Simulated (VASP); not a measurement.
Energy against volume of Sn (diamond). Computed with optB88-vdW, VASP's PBE PAW potentials (set 64) (plane waves; VASP 6.6.1). Numerical set-up: 520 eV cut-off, 10×10×10 Γ-centred mesh, first-order Methfessel-Paxton smearing of 0.10 eV, potentials Sn_d.

```tsv
V (Å³/atom)	E (eV/atom)
34.277	-0.54757
35.371	-0.56086
36.465	-0.56534
37.559	-0.56227
```

Task: Fit these four points and predict the energy of the run at 38.653 Å³/atom.

Result: A cubic in V^(−2/3), the third-order Birch-Murnaghan form, passes through the four points with V0 = 36.54 Å³/atom and B0 = 36 GPa, and gives -0.5527 eV/atom there. The run gave -0.5528 eV/atom, -0.1 meV/atom from the fit; all five points give B0 = 36 GPa.

The compound is Sn in the diamond structure, grey tin, stable below 13 °C. It was relaxed first, which changed the volume by +7 %.
